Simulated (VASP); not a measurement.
Here is the system:

```yaml
crystal:
  lattice:
    - [0.00000, 2.15970, 2.15970]
    - [2.15970, 0.00000, 2.15970]
    - [2.15970, 2.15970, 0.00000]
  atoms:
    - { symbol: Mg, position: [0.00000, 0.00000, 0.00000] }
    - { symbol: O, position: [0.50000, 0.50000, 0.50000] }
```

Method: RPA correlation on PBE orbitals, VASP's PBE PAW potentials (set 64) (plane waves; VASP). Run with PREC = Normal, 500 eV cut-off, 4×4×4 Γ-centred mesh, Gaussian smearing of 0.010 eV, potentials Mg_sv_GW O_GW_new.

The mesh is coarse, so the correlation energy is not converged in k-points.

### Question
The job: MgO (rock salt), 2 atoms, RPA@PBE, RPA step (531 bands), 500 eV, 4×4×4 Γ-centred mesh. Roughly how much core time does it take on a busy server core?

### Answer
About 10 core-minutes (one run on a shared machine, a rough figure). It had 8 irreducible k-points, 531 bands, up to 531 plane waves and 0 electronic steps.

The compound is MgO in the rock salt structure. This cell is one point of a volume scan, at 1.08 of the reference volume. The k-mesh is coarse (spacing up to 0.63 per Å, 2π included), so the numbers may not be converged in it.
